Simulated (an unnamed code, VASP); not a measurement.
## Si14C13 (Si_C): VASP beside the unnamed code

One calculation is typed for both programs; each brings its own data sets. How far apart do they land? Of the first pair: The structure shown is the start of the unnamed-code relaxation below; VASP solves that cell, so the two are compared at the walk's first step.

Program: the unnamed code. Level of theory: plane waves, with VASP 6.6.1 beside it; r2SCAN. Results are calculated unless marked as measured.

## 1. The starting structure

The cell holds 54 atoms: 28 Si and 26 C. Its edges and angles: a = 9.242 Å, b = 9.242 Å, c = 9.242 Å, α = 60.0°, β = 60.0°, γ = 60.0°. It derives from SiC (SiC (F-43m)). Nearest the centre at fractional (0.417, 0.417, 0.417): Si15 at 0.05 Å, Si18 at 1.88 Å, Si24 at 1.88 Å, Si14 at 1.92 Å, Si16 at 1.93 Å, C49 at 3.04 Å, C36 at 3.05 Å, C50 at 3.07 Å. The cell carries charge +2.

## 2. The unnamed code: relaxation, r2SCAN

The unnamed code runs on its default PAW (the set named soft_2) files.

The two programs are compared at the cell with which this relaxation starts, whose forces are those of its first step.

Contents of input.yaml:

```yaml
crystal:
  lattice:
    - [0.0, 6.53484224, 6.53484224]
    - [6.53484224, 0.0, 6.53484224]
    - [6.53484224, 6.53484224, 0.0]
  atoms:
    - { symbol: Si, position: [0.0, 0.0, 0.0] }
    - { symbol: C, position: [0.08333333, 0.08333333, 0.08333333] }
    - { symbol: Si, position: [0.0, 0.0, 0.33333333] }
    - { symbol: C, position: [0.08333333, 0.08333333, 0.41666667] }
    - { symbol: Si, position: [0.0, 0.0, 0.66666667] }
    - { symbol: C, position: [0.08333333, 0.08333333, 0.75] }
    - { symbol: Si, position: [0.0, 0.33333333, 0.0] }
    - { symbol: C, position: [0.08333333, 0.41666667, 0.08333333] }
    - { symbol: Si, position: [0.0, 0.33333333, 0.33333333] }
    - { symbol: C, position: [0.08333333, 0.41666667, 0.41666667] }
    - { symbol: Si, position: [0.0, 0.33333333, 0.66666667] }
    - { symbol: C, position: [0.08333333, 0.41666667, 0.75] }
    - { symbol: Si, position: [0.0, 0.66666667, 0.0] }
    - { symbol: C, position: [0.08333333, 0.75, 0.08333333] }
    - { symbol: Si, position: [0.0, 0.66666667, 0.33333333] }
    - { symbol: C, position: [0.08333333, 0.75, 0.41666667] }
    - { symbol: Si, position: [0.0, 0.66666667, 0.66666667] }
    - { symbol: C, position: [0.08333333, 0.75, 0.75] }
    - { symbol: Si, position: [0.33333333, 0.0, 0.0] }
    - { symbol: C, position: [0.41666667, 0.08333333, 0.08333333] }
    - { symbol: Si, position: [0.33333333, 0.0, 0.33333333] }
    - { symbol: C, position: [0.41666667, 0.08333333, 0.41666667] }
    - { symbol: Si, position: [0.33333333, 0.0, 0.66666667] }
    - { symbol: C, position: [0.41666667, 0.08333333, 0.75] }
    - { symbol: Si, position: [0.33333333, 0.33333333, 0.0] }
    - { symbol: C, position: [0.41666667, 0.41666667, 0.08333333] }
    - { symbol: Si, position: [0.33333333, 0.33333333, 0.33333333] }
    - { symbol: Si, position: [0.41666667, 0.41666667, 0.41666667] }
    - { symbol: Si, position: [0.33333333, 0.33333333, 0.66666667] }
    - { symbol: C, position: [0.41666667, 0.41666667, 0.75] }
    - { symbol: Si, position: [0.33333333, 0.66666667, 0.0] }
    - { symbol: C, position: [0.41666667, 0.75, 0.08333333] }
    - { symbol: Si, position: [0.33333333, 0.66666667, 0.33333333] }
    - { symbol: C, position: [0.41666667, 0.75, 0.41666667] }
    - { symbol: Si, position: [0.33333333, 0.66666667, 0.66666667] }
    - { symbol: C, position: [0.41666667, 0.75, 0.75] }
    - { symbol: Si, position: [0.66666667, 0.0, 0.0] }
    - { symbol: C, position: [0.75, 0.08333333, 0.08333333] }
    - { symbol: Si, position: [0.66666667, 0.0, 0.33333333] }
    - { symbol: C, position: [0.75, 0.08333333, 0.41666667] }
    - { symbol: Si, position: [0.66666667, 0.0, 0.66666667] }
    - { symbol: C, position: [0.75, 0.08333333, 0.75] }
    - { symbol: Si, position: [0.66666667, 0.33333333, 0.0] }
    - { symbol: C, position: [0.75, 0.41666667, 0.08333333] }
    - { symbol: Si, position: [0.66666667, 0.33333333, 0.33333333] }
    - { symbol: C, position: [0.75, 0.41666667, 0.41666667] }
    - { symbol: Si, position: [0.66666667, 0.33333333, 0.66666667] }
    - { symbol: C, position: [0.75, 0.41666667, 0.75] }
    - { symbol: Si, position: [0.66666667, 0.66666667, 0.0] }
    - { symbol: C, position: [0.75, 0.75, 0.08333333] }
    - { symbol: Si, position: [0.66666667, 0.66666667, 0.33333333] }
    - { symbol: C, position: [0.75, 0.75, 0.41666667] }
    - { symbol: Si, position: [0.66666667, 0.66666667, 0.66666667] }
    - { symbol: C, position: [0.75, 0.75, 0.75] }
  host:
    repeats: [3, 3, 3]
    atoms:
      - { symbol: Si, position: [0.0, 0.0, 0.0] }
      - { symbol: C, position: [0.25, 0.25, 0.25] }
total_charge: 2
basis:
  ecutwfc: 500
  xc_grid: 2
hamiltonian:
  xc: r2scan
kpoints:
  mp_grid: { grid: [2, 2, 2], shift: [0.5, 0.5, 0.5] }
magnetization:
  spin_polarized: true
  initial_magnetization: 2
  spin_locking: { lock_magnetization: hard }
scf:
  occupations: { method: fixed }
  max_iter: 100
output:
  forces: true
  charged_corrections:
    epsilon: 7.01
    static_epsilon: 10.34
    defect_position: [0.416667, 0.416667, 0.416667]
relax:
  f_tol: 0.02
  max_steps: 80
  random_displacement: { amplitude: 0.05, seed: 5669 }
checkpoint:
  write: "../qp2_M2.relax.run"
  compress: false
  write_wavefunctions: true
  write_every: 100000
```

On the command line:

```sh
$ dft run input.yaml --threads 4 --pin off --max-ram 7536MiB --backend cpu --events-out ev --progress --plain --runs-dir out
```

Numbers of over 12 decimals in the logs are rounded to 6 here.

What it wrote:

```text
Warning: This run holds its total moment fixed (magnetization.spin_locking.lock_magnetization: hard) and mixes its density by anderson or broyden (scf.mixing.algorithm, typed or taken by auto). Slabs with a fixed moment have converged under broyden above another state at the same moment, at the default mixing steps and at smaller ones, and under scf.lower_state_search: standard, light or off a state that such a mixer [...]
Engine: dft, aarch64-unknown-linux-gnu
Pseudopotentials: kind: paw
Pseudopotential: Si, paw, valence charge 4, recommended cutoff 500 eV (meta_gga), Si.paw
Pseudopotential: C, paw, valence charge 4, recommended cutoff 500 eV (meta_gga), C.paw
Functional definition: r2SCAN
  parameter k0 = 0.174
  parameter k1 = 0.065
  parameter a1 = 4.9479
  exchange = r2scan_x(k0 = k0, k1 = k1, a1 = a1)
  correlation = r2scan_c
Crystal: 54 atoms, lattice volume = 558.130 Å³
Basis set: ecut = 500 eV, 14163 PW (Γ), exchange–correlation on 144×144×144 points (8 copies of the dense FFT grid, shifted against one another)
Bands: 162, of which v1, the nominal top of the filled ones, is band 107 counted from 1 (106 counted from 0)
Symmetry: 1 space group operations
k-points: 4 of 8 (time reversal used)
Non-local potential: Si, projectors of the file, l = 0: 2, l = 1: 2, l = 2: 2
Non-local potential: C, projectors of the file, l = 0: 2, l = 1: 2, l = 2: 1
PAW form: soft (Blöchl's): semilocal exchange-correlation on the pseudo side does not see the compensation charge
PAW frozen core: Si, regenerated for the run's functional (the file was generated under x = pbe(κ = 0.804, μ = 0.219515), c = pbe(β = 0.066725))
PAW frozen core: C, regenerated for the run's functional (the file was generated under x = pbe(κ = 0.804, μ = 0.219515), c = pbe(β = 0.066725))
PAW one-centre angular grid: Si, 302 points (default); XC on 160 Gauss nodes
PAW one-centre angular grid: C, 302 points (default); XC on 239 of its mesh's 2573 points in the sphere
Initial density: superposition of atomic densities (chi_scale 0.1, normalization cell)
Starting moments: Σ|m| = 2 μB on 54 of 54 sites
Initial wavefunctions: pseudopotential atomic-orbital guess
Functional: x = r2scan, c = r2scan; τ floored in thin density (d = 2e-4 eV/Å³)
SCF iter   1: F=—  HF=-24497.221616 eV  |F-HF|=—  |Δ(HF+E_count)|=         —  Δρ=7.42e-2 (↑7.42e-2 ↓7.15e-2)  dr2=1.46e2  dr2_τ=3.80e0  dr2_m=4.30e-2  M=2.000 μB ∫|m|=2.001 μB  β_m=1.20  ethr=3.10e-3  ⟨swp⟩=5.0  Hψ=4526  notcnv=0  defer=416
preconditioner: auto → Resta (q_TF=auto, 2.325 Å⁻¹)  ε∞=3.9  [insulator: Δε(μ)=0.047 eV  Ē_g=13.392 eV  n_scr=112 (ndim 8)  ℏωp=23.0 eV  f_vac=0.000  ε∞_Penn≈3.9]
spin=Collinear: Resta preconditioning applied to the charge; magnetization (m = ρ↑ − ρ↓) channel mixes plain (no charge-response kernel on spin).
SCF iter   2: F=—  HF=-24470.156483 eV  |F-HF|=—  |Δ(HF+E_count)|=    2.71e1  Δρ=4.27e-2 (↑4.27e-2 ↓4.19e-2)  dr2=4.78e1  dr2_τ=3.35e-1  dr2_m=1.21e-2  M=2.000 μB ∫|m|=2.182 μB  β_m=1.20  ethr=3.10e-3  ⟨swp⟩=3.0  Hψ=2264  notcnv=0  defer=424  κ⁻¹=1.0e0(r=1)
SCF iter   3: F=—  HF=-24461.255862 eV  |F-HF|=—  |Δ(HF+E_count)|=    8.90e0  Δρ=1.64e-2 (↑1.64e-2 ↓1.64e-2)  dr2=4.85e0  dr2_τ=1.71e-2  dr2_m=5.42e-3  M=2.000 μB ∫|m|=2.337 μB  β_m=1.20  ethr=3.10e-3  ⟨swp⟩=3.0  Hψ=1805  notcnv=0  defer=423  κ⁻¹=7.7e-2(r=2)
SCF iter   4: F=—  HF=-24461.530151 eV  |F-HF|=—  |Δ(HF+E_count)|=   2.74e-1  Δρ=1.04e-2 (↑1.04e-2 ↓1.03e-2)  dr2=1.48e0  dr2_τ=7.81e-3  dr2_m=6.15e-4  M=2.000 μB ∫|m|=2.266 μB  β_m=1.20  ethr=2.27e-3  ⟨swp⟩=3.0  Hψ=2060  notcnv=0  defer=419  κ⁻¹=6.4e-3(r=3)
SCF iter   5: F=—  HF=-24461.734252 eV  |F-HF|=—  |Δ(HF+E_count)|=   2.04e-1  Δρ=3.12e-3 (↑3.00e-3 ↓3.12e-3)  dr2=1.70e-1  dr2_τ=1.06e-3  dr2_m=4.61e-4  M=2.000 μB ∫|m|=2.193 μB  β_m=1.20  ethr=6.91e-4  ⟨swp⟩=2.9  Hψ=1489  notcnv=0  defer=424  κ⁻¹=5.8e-4(r=4)
SCF iter   6: F=—  HF=-24461.756369 eV  |F-HF|=—  |Δ(HF+E_count)|=   2.21e-2  Δρ=9.62e-4 (↑9.62e-4 ↓8.64e-4)  dr2=1.49e-2  dr2_τ=1.33e-4  dr2_m=7.12e-4  M=2.000 μB ∫|m|=2.211 μB  β_m=1.20  ethr=7.94e-5  ⟨swp⟩=3.0  Hψ=1672  notcnv=0  defer=424  κ⁻¹=1.4e-4(r=5)
SCF iter   7: F=—  HF=-24461.759996 eV  |F-HF|=—  |Δ(HF+E_count)|=   3.63e-3  Δρ=5.20e-4 (↑4.95e-4 ↓5.20e-4)  dr2=4.36e-3  dr2_τ=3.17e-5  dr2_m=5.74e-5  M=2.000 μB ∫|m|=2.213 μB  β_m=1.20  ethr=6.96e-6  ⟨swp⟩=2.2  Hψ=1577  notcnv=0  defer=424  κ⁻¹=3.6e-5(r=6)
[...]
k-point 2 ↑: bands = [... 103 lower, 8.7461, 8.9613, 8.9884, 9.4184, 9.6192, 11.6478, 12.8350, 12.9194, ... 51 higher]
  k-point 3 ↓: bands = [... 103 lower, 8.7991, 9.0844, 9.1717, 9.8583, 10.0527, 11.6915, 12.8988, 12.9796, ... 51 higher]
--- Relaxed structure (6 steps of the walk, 5 accepted, 0 SCFs on fresh bases) ---
  F+E_penalty+E_count = -24468.52693875 eV   max|allowed force component| = 1.732e-2 eV/Å
  atoms:
    - { symbol: Si, position: [-0.000126235, -0.000848242, 2.722312350263525e-5] }
    - { symbol: C, position: [0.083457, 0.082764, 0.083637] }
    - { symbol: Si, position: [0.000923625, 0.000223372, 0.332866] }
    - { symbol: C, position: [0.083525, 0.082822, 0.417047] }
    - { symbol: Si, position: [-0.000207767, -0.000906598, 0.667956] }
    - { symbol: C, position: [0.083305, 0.082627, 0.750470] }
    - { symbol: Si, position: [0.000936219, 0.331979, 0.00112229] }
    - { symbol: C, position: [0.083523, 0.416170, 0.083700] }
    - { symbol: Si, position: [0.000594087, 0.332203, 0.333068] }
    - { symbol: C, position: [0.078128, 0.417236, 0.418119] }
    - { symbol: Si, position: [-0.00139755, 0.330959, 0.668545] }
    - { symbol: C, position: [0.077847, 0.417276, 0.753516] }
    - { symbol: Si, position: [-0.000196484, 0.667060, -2.7469394711876483e-5] }
    - { symbol: C, position: [0.083301, 0.749593, 0.083504] }
    - { symbol: Si, position: [-0.00137212, 0.667668, 0.331837] }
    - { symbol: C, position: [0.077871, 0.752628, 0.418150] }
    - { symbol: Si, position: [-0.00137874, 0.667754, 0.668604] }
    - { symbol: C, position: [0.083332, 0.749535, 0.750415] }
    - { symbol: Si, position: [0.332675, 0.000233963, 0.00110605] }
    - { symbol: C, position: [0.416864, 0.082827, 0.083705] }
    - { symbol: Si, position: [0.332909, -0.000120695, 0.333099] }
    - { symbol: C, position: [0.417944, 0.077411, 0.418125] }
    - { symbol: Si, position: [0.331637, -0.00210011, 0.668569] }
    - { symbol: C, position: [0.417985, 0.077136, 0.753520] }
    - { symbol: Si, position: [0.332886, 0.332214, 0.00076697] }
    - { symbol: C, position: [0.417939, 0.417230, 0.078317] }
    - { symbol: Si, position: [0.319999, 0.319290, 0.320201] }
    - { symbol: Si, position: [0.416571, 0.416000, 0.416800] }
    - { symbol: Si, position: [0.320357, 0.319658, 0.706183] }
    - { symbol: C, position: [0.417847, 0.417139, 0.753523] }
    - { symbol: Si, position: [0.331636, 0.667681, -0.00119702] }
    - { symbol: C, position: [0.417970, 0.752641, 0.078045] }
    - { symbol: Si, position: [0.320319, 0.705410, 0.320515] }
    - { symbol: C, position: [0.417836, 0.752649, 0.418015] }
    - { symbol: Si, position: [0.331706, 0.667555, 0.668422] }
    - { symbol: C, position: [0.417061, 0.749244, 0.750143] }
    - { symbol: Si, position: [0.667776, -0.000911228, -3.421758348531867e-5] }
    - { symbol: C, position: [0.750296, 0.082613, 0.083489] }
    - { symbol: Si, position: [0.668379, -0.00209721, 0.331836] }
    - { symbol: C, position: [0.753331, 0.077146, 0.418162] }
    - { symbol: Si, position: [0.668461, -0.00210123, 0.668625] }
    - { symbol: C, position: [0.750231, 0.082644, 0.750414] }
    - { symbol: Si, position: [0.668380, 0.330964, -0.00121481] }
    - { symbol: C, position: [0.753337, 0.417272, 0.078039] }
    - { symbol: Si, position: [0.706004, 0.319656, 0.320543] }
    - { symbol: C, position: [0.753345, 0.417142, 0.418022] }
    - { symbol: Si, position: [0.668263, 0.331020, 0.668421] }
    - { symbol: C, position: [0.749963, 0.416352, 0.750138] }
    - { symbol: Si, position: [0.668443, 0.667737, -0.00120145] }
    - { symbol: C, position: [0.750235, 0.749533, 0.083522] }
    - { symbol: Si, position: [0.668239, 0.667545, 0.331902] }
    - { symbol: C, position: [0.749972, 0.749245, 0.417228] }
    - { symbol: Si, position: [0.666793, 0.666068, 0.666957] }
    - { symbol: C, position: [0.750021, 0.749298, 0.750196] }
```

Run time: 6.2 min. Hardware: 4 threads of Arm Neoverse V1, shared host; peak memory 3.3 GiB.

Reading the cycles: dr2 is the Hartree energy of the density residual (eV), the measure of convergence; HF is the Harris–Foulkes estimate of the energy, which meets the free energy F at convergence.

## 3. VASP: single point, r2SCAN, start cell, pair 1

The same cell, functional and mesh now go to VASP, with its own data sets.

Lines of VASP's logs that name or quote its potential files are left out.

Contents of INCAR:

```
SYSTEM = Si14C13
PREC = Accurate
ENCUT = 580
EDIFF = 1E-06
NELM = 200
ISMEAR = 0
SIGMA = 0.01
LREAL = Auto
ALGO = Normal
METAGGA = R2SCAN
LASPH = .TRUE.
NELECT = 214
NBANDS = 144
ISPIN = 2
MAGMOM = 0 0.01 0 0.01 0.01 -0 0 -0 -0 0.01 0.01 -0 0.01 0.02 0.24 0.02 -0 0.02 -0 0 -0 -0 -0 0.02 -0 -0 -0 0 0.01 0.01 0 0.01 0.05 0.06 0 0.06 0 0.01 0.05 0.06 0.05 0.05 0.06 0.05 0.01 0 0.06 0 0.06 0.05 0.01 0 0.01 0
LORBIT = 11
LWAVE = .FALSE.
LCHARG = .FALSE.
ISIF = 2
ISYM = 0
NUPDOWN = 2
GGA_COMPAT = .FALSE.
LMIXTAU = .TRUE.
KPAR = 4
```

Contents of POSCAR:

```
Si14C13
1.0
    0.0000000000      6.5348422423      6.5348422423
    6.5348422423      0.0000000000      6.5348422423
    6.5348422423      6.5348422423      0.0000000000
Si C
28 26
Direct
    0.9949998028      0.9990793198      0.0057140630
    0.9971980196      0.0028393187      0.3379314172
    0.9978849528      0.0003035268      0.6726879299
    0.9971471385      0.3347940040      0.9958329522
    0.0025625714      0.3267298461      0.3350330305
    0.9985630870      0.3363547150      0.6610738010
    0.9954243731      0.6667144880      0.9985656884
    0.9996582167      0.6621100158      0.3322002918
    0.0062052760      0.6628642803      0.6666253505
    0.3368913768      0.9991354038      0.9940976387
    0.3353484168      0.9970707786      0.3385592059
    0.3354752753      0.9941628277      0.6659594583
    0.3393529511      0.3335978007      0.9979742434
    0.3345790792      0.3277596338      0.3326198888
    0.4173888824      0.4106416652      0.4212749747
    0.3307094372      0.3350858244      0.6720119380
    0.3273165473      0.6709376963      0.9997378667
    0.3394473681      0.6655833207      0.3327327454
    0.3357038194      0.6645004331      0.6616549168
    0.6601082077      0.0030724537      0.0018220792
    0.6708364697      0.0033025281      0.3285178770
    0.6695475327      0.9934193515      0.6687326699
    0.6683696160      0.3290188072      0.0054056393
    0.6661303117      0.3396898376      0.3297478990
    0.6694632155      0.3317678407      0.6611770170
    0.6695683442      0.6691638968      0.0011289484
    0.6700575680      0.6615081650      0.3372890145
    0.6669812122      0.6672476302      0.6608474757
    0.0873754834      0.0804958988      0.0786427554
    0.0840366882      0.0848292093      0.4207338751
    0.0845356291      0.0769175416      0.7536895027
    0.0797269438      0.4219760627      0.0796626729
    0.0789045062      0.4163548865      0.4227513684
    0.0771871732      0.4189135558      0.7499350127
    0.0894658170      0.7499163435      0.0791613601
    0.0850814724      0.7441100825      0.4212092500
    0.0846837582      0.7523113516      0.7434430427
    0.4115084038      0.0827803457      0.0889566234
    0.4129434040      0.0795523412      0.4193637579
    0.4104074591      0.0844741127      0.7541348080
    0.4147252374      0.4225437888      0.0788666323
    0.4105064668      0.4208208704      0.7518170780
    0.4107467940      0.7512327487      0.0833324631
    0.4192688053      0.7543962528      0.4151617437
    0.4147408460      0.7530968335      0.7541345020
    0.7552489895      0.0838975112      0.0778023372
    0.7525242871      0.0882511740      0.4125624460
    0.7509241720      0.0768391923      0.7528085327
    0.7463029434      0.4191619168      0.0882888949
    0.7501171135      0.4103903202      0.4194572567
    0.7530549044      0.4105998126      0.7495227610
    0.7505890453      0.7462320924      0.0893355919
    0.7553147906      0.7468875023      0.4125502805
    0.7528339350      0.7525291075      0.7511742163
```

Contents of KPOINTS:

```
Points of the shifted mesh
8
Reciprocal
 0.2500000000  0.2500000000  0.2500000000 1
 0.2500000000  0.2500000000  0.7500000000 1
 0.2500000000  0.7500000000  0.2500000000 1
 0.2500000000  0.7500000000  0.7500000000 1
 0.7500000000  0.2500000000  0.2500000000 1
 0.7500000000  0.2500000000  0.7500000000 1
 0.7500000000  0.7500000000  0.2500000000 1
 0.7500000000  0.7500000000  0.7500000000 1
```

PAW data sets: Si and C (PBE family, release 64).

On the command line:

```sh
$ mpirun -np 8 vasp_std
```

What it wrote:

```text
[banner, memory and clock lines left out]
running    8 mpi-ranks, on    1 nodes
[...]
|                                                                             |
|           W    W    AA    RRRRR   N    N  II  N    N   GGGG   !!!           |
|           W    W   A  A   R    R  NN   N  II  NN   N  G    G  !!!           |
|           W    W  A    A  R    R  N N  N  II  N N  N  G       !!!           |
|           W WW W  AAAAAA  RRRRR   N  N N  II  N  N N  G  GGG   !            |
|           WW  WW  A    A  R   R   N   NN  II  N   NN  G    G                |
|           W    W  A    A  R    R  N    N  II  N    N   GGGG   !!!           |
|                                                                             |
|     For optimal performance we recommend to set                             |
|       NCORE = 2 up to number-of-cores-per-socket                            |
|     NCORE specifies how many cores store one orbital (NPAR=cpu/NCORE).      |
|     This setting can greatly improve the performance of VASP for DFT.       |
[...]
DAV:   5    -0.601629167046E+03   -0.44062E-01   -0.44001E-01  5480   0.158E+00BRMIX: very serious problems
 the old and the new charge density differ
 old charge density:   216.00000 new  214.00000
BRMIX: very serious problems
 the old and the new charge density differ
 old charge density:   216.00000 new  214.00000
BRMIX: very serious problems
 the old and the new charge density differ
 old charge density:   216.00000 new  214.00000
BRMIX: very serious problems
 the old and the new charge density differ
 old charge density:   216.00000 new  214.00000
    0.476E+01
DAV:   6    -0.545810277494E+03    0.55819E+02   -0.13562E+02  5184   0.230E+01    0.282E+01
DAV:   7    -0.519725199314E+03    0.26085E+02   -0.98165E+00  5144   0.843E+00    0.118E+01
DAV:   8    -0.523170240260E+03   -0.34450E+01   -0.13194E+01  5480   0.896E+00    0.612E+00
DAV:   9    -0.525525420116E+03   -0.23552E+01   -0.25043E+00  5112   0.478E+00    0.283E+00
[...]
DAV:  19    -0.526392339344E+03    0.10730E-05   -0.19183E-06  2968   0.463E-03    0.326E-03
DAV:  20    -0.526392340755E+03   -0.14109E-05   -0.59588E-07  2688   0.247E-03    0.136E-03
DAV:  21    -0.526392341311E+03   -0.55604E-06   -0.12148E-07  2688   0.135E-03
   1 F= -.52639234E+03 E0= -.52639234E+03  d E =-.243276E-10  mag=     2.0000
```

Parts of OUTCAR (step 3):

```text
  FREE ENERGIE OF THE ION-ELECTRON SYSTEM (eV)
  ---------------------------------------------------
  free  energy   TOTEN  =      -526.3923413110 eV

  energy  without entropy=     -526.3923413110  energy(sigma->0) =     -526.39234131

 magnetization (x)
# of ion       s       p       d       tot
------------------------------------------
    1       -0.002   0.001   0.000  -0.001
    2       -0.002   0.006   0.000   0.004
    3       -0.002   0.002   0.000   0.001
    4       -0.002   0.006   0.000   0.004
    5       -0.002   0.005   0.000   0.003
    6       -0.002   0.001   0.000  -0.001
    7       -0.002   0.003   0.000   0.001
    8       -0.002   0.000   0.000  -0.002
    9       -0.002   0.003   0.000   0.001
   10       -0.002   0.004   0.000   0.002
   11       -0.001   0.002   0.000   0.000
   12       -0.002  -0.001   0.000  -0.003
   13       -0.002   0.003   0.000   0.002
[...]
--------------------------------------------------
tot          0.031   1.203   0.000   1.235
```

The run ends at a pressure of 2.56 GPa, with forces up to 11 eV/Å.

(Part 1 of 2 ends here.)

[Lines on the potential files, build, host, timing and source positions are cut from VASP's logs without a mark.]

[Logs are printed without paths, hosts, clocks, repeated set-up lines and the standing remarks that a program may print on its own settings, such as how far it seeks lower states.]

[Hosts, paths, dates, database ids (printed as entryN), source tags and the programs' standing remarks are cut or masked in the printed files.]

[VASP runs that did not converge can be left out without a line of their own.]
